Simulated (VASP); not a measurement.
Consider the following.

```
KF
1.0
    0.00000     2.65578     2.65578
    2.65578     0.00000     2.65578
    2.65578     2.65578     0.00000
K F
1 1
Direct
  0.00000   0.00000   0.00000
  0.50000   0.50000   0.50000
```

These are PBEsol GGA, VASP's PBE PAW potentials (set 64) (plane waves; VASP) values and carry that method's errors. Numerical set-up: 600 eV cut-off, 8×8×8 Γ-centred mesh, Gaussian smearing of 0.050 eV, potentials K_sv F.

Each relaxation starts from this cell; other phases were not tried.

**Question.** The cell is relaxed at 1 GPa. What happens?

**Answer.** The volume per atom goes from 18.73 to 18.19 Å³ (-2.9 %), and the cell becomes a = b = c = 5.2601 Å, α = β = γ = 90.00°, space group Fm-3m. The gap on the mesh goes from 6.12 to 6.27 eV.

**Question.** The cell is relaxed at 20 GPa. What happens?

**Answer.** The volume per atom goes from 18.73 to 14.03 Å³ (-25.1 %), and the cell becomes a = b = c = 4.8241 Å, α = β = γ = 90.00°, space group Fm-3m. The gap on the mesh goes from 6.12 to 7.74 eV.

Failed runs are left out, and for metals the shear rows, which the mesh's noise covers.

The compound is KF in the rock salt structure.
